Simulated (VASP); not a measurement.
Calculation: PBE GGA, VASP's PBE PAW potentials (set 64) (plane waves; VASP 6.6.1).

A VASP calculation is set up with these files.

**KPOINTS**
```
Automatic
0
gamma
5 4 1
0 0 0
```

### INCAR
```
ALGO = Normal
DIPOL = 0.5 0.5 0.5
EDIFF = 1E-5
EDIFFG = -0.03
ENCUT = 400
GGA = PE
IBRION = 2
IDIPOL = 3
ISIF = 2
ISMEAR = 1
LASPH = .TRUE.
LCHARG = .FALSE.
LDIPOL = .TRUE.
LMAXMIX = 4
LREAL = .FALSE.
LWAVE = .TRUE.
NELM = 100
NELMIN = 4
NSW = 50
PREC = Normal
SIGMA = 0.1
SYSTEM = Cs(211) slab
```

### POSCAR
```
Cs(211) slab
1.0
  5.3256885187   0.0000000000   0.0000000000
  0.0000000000   8.6968131441   0.0000000000
  0.0000000000   0.0000000000  25.1641208314
Cs
4
Cart
  2.6628442593   6.5226098581   8.8162245692
  4.4380719904   2.1742032860  11.3267734121
  0.8876165283   6.5226098581  13.8373474193
  2.6628442593   2.1742032860  16.3478962622
```

POTCAR, in this order: Cs_sv (PBE.64 set). Program: vasp_std.

Task: What will the output report for the number of irreducible k-points (NKPTS), largest plane-wave count, number of space-group operations, FFT grid (NGX, NGY, NGZ)?

Result: 
```yaml
number of irreducible k-points (NKPTS): 9
largest_plane_wave_count: 21239
number_of_space_group_operations: 4
FFT grid (NGX, NGY, NGZ): 28 × 48 × 126
```

The cell is a thin slab with vacuum, built from Cs (bcc): (211) face.
